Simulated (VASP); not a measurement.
A VASP calculation is set up with these files.

INCAR:
```
SYSTEM = Cu3Au
PREC = Accurate
ENCUT = 400
EDIFF = 1E-6
NELM = 100
ALGO = Normal
LREAL = .FALSE.
LASPH = .TRUE.
ISMEAR = 0
SIGMA = 0.001
GGA = PE
LMAXMIX = 6
LWAVE = .FALSE.
LCHARG = .FALSE.
ISIF = 2
```

**POSCAR**
```
Cu3Au
1
    3.7500000000     0.0000000000     0.0000000000
    0.0000000000     3.7500000000     0.0000000000
    0.0000000000     0.0000000000     3.7500000000
Cu Au
3 1
Direct
  0.0000000000   0.5000000000   0.5000000000
  0.5000000000   0.0000000000   0.5000000000
  0.5000000000   0.5000000000   0.0000000000
  0.0000000000   0.0000000000   0.0000000000
```

**KPOINTS**
```
Automatic mesh
0
Gamma
2 2 2
0 0 0
```

POTCAR, in this order: Cu Au (PBE.64 set). Program: vasp_std.

Output of the run:

**standard output**
```
 POSCAR found type information on POSCAR CuAu
 POSCAR found :  2 types and       4 ions
 Reading from existing POTCAR
 Reading from existing POTCAR
 LDA part: xc-table for (Slater+PW92), standard interpolation
 POSCAR, INCAR and KPOINTS ok, starting setup
 WAVECAR not read
 entering main loop
       N       E                     dE             d eps       ncg     rms          rms(c)
DAV:   1     0.333185387243E+03    0.33319E+03   -0.17653E+04   208   0.224E+03
DAV:   2     0.123381619687E+02   -0.32085E+03   -0.31239E+03   208   0.407E+02
DAV:   3    -0.162011355755E+02   -0.28539E+02   -0.27067E+02   258   0.160E+02
DAV:   4    -0.168225328662E+02   -0.62140E+00   -0.62066E+00   294   0.271E+01
DAV:   5    -0.168308402309E+02   -0.83074E-02   -0.83064E-02   320   0.241E+00    0.149E+01
DAV:   6    -0.148108993840E+02    0.20199E+01   -0.24528E+01   248   0.980E+01    0.663E+00
DAV:   7    -0.141794405478E+02    0.63146E+00   -0.78121E+00   276   0.714E+01    0.703E+00
DAV:   8    -0.139727046694E+02    0.20674E+00   -0.73248E-01   292   0.139E+01    0.256E+00
DAV:   9    -0.139366053795E+02    0.36099E-01   -0.55930E-02   284   0.330E+00    0.943E-01
DAV:  10    -0.139315506502E+02    0.50547E-02   -0.38395E-03   326   0.139E+00    0.945E-02
DAV:  11    -0.139315467821E+02    0.38681E-05   -0.48308E-04   314   0.245E-01    0.287E-02
DAV:  12    -0.139315494091E+02   -0.26270E-05   -0.34727E-05   312   0.968E-02    0.106E-02
DAV:  13    -0.139315477988E+02    0.16102E-05   -0.61450E-06   226   0.361E-02    0.172E-03
DAV:  14    -0.139315474816E+02    0.31727E-06   -0.70528E-07   124   0.878E-03
   1 F= -.13931547E+02 E0= -.13931415E+02  d E =-.265007E-03
```

### OUTCAR
```
------------------------ aborting loop because EDIFF is reached ----------------------------------------
  FORCE on cell =-STRESS in cart. coord.  units (eV):
  Direction    XX          YY          ZZ          XY          YZ          ZX
  --------------------------------------------------------------------------------------
  Total        0.4810212      0.4810212      0.4810212     -0.0000000      0.0000000      0.0000000
  in kB       14.6144001     14.6144001     14.6144001     -0.0000000      0.0000000      0.0000000
  external PRESSURE =      14.6144001 kB  Pullay stress =       0.0000000 kB
  volume of cell :       52.73
      direct lattice vectors                 reciprocal lattice vectors
     3.750000000  0.000000000  0.000000000     0.266666667  0.000000000  0.000000000
     0.000000000  3.750000000  0.000000000     0.000000000  0.266666667  0.000000000
     0.000000000  0.000000000  3.750000000     0.000000000  0.000000000  0.266666667
  FREE ENERGIE OF THE ION-ELECTRON SYSTEM (eV)
  ---------------------------------------------------
  free  energy   TOTEN  =       -13.9315474816 eV

  energy  without entropy=      -13.9312824746  energy(sigma->0) =      -13.93141498
```
(Selected blocks of OUTCAR.)

The run ends quietly. Is anything wrong with it?

The cause: a metal was run with a tiny SIGMA on a coarse mesh. The run ends without an error. Against the sound run, the energy per atom (σ→0) increases by 0.159 eV/atom; the pressure drops by 1.88 GPa. To mend it, set ISMEAR = 1, set SIGMA = 0.1, correct KPOINTS.
KPOINTS:
```
Automatic mesh
0
Gamma
6 6 6
0 0 0
```
The mended run (PBE GGA, plane waves, VASP's PBE PAW potentials (set 64)) converges, and its OSZICAR ends with
```
   1 F= -.14565260E+02 E0= -.14565767E+02  d E =0.152162E-02
```

The compound is Cu3Au in the L1_2 structure. The cell was not relaxed at this level.
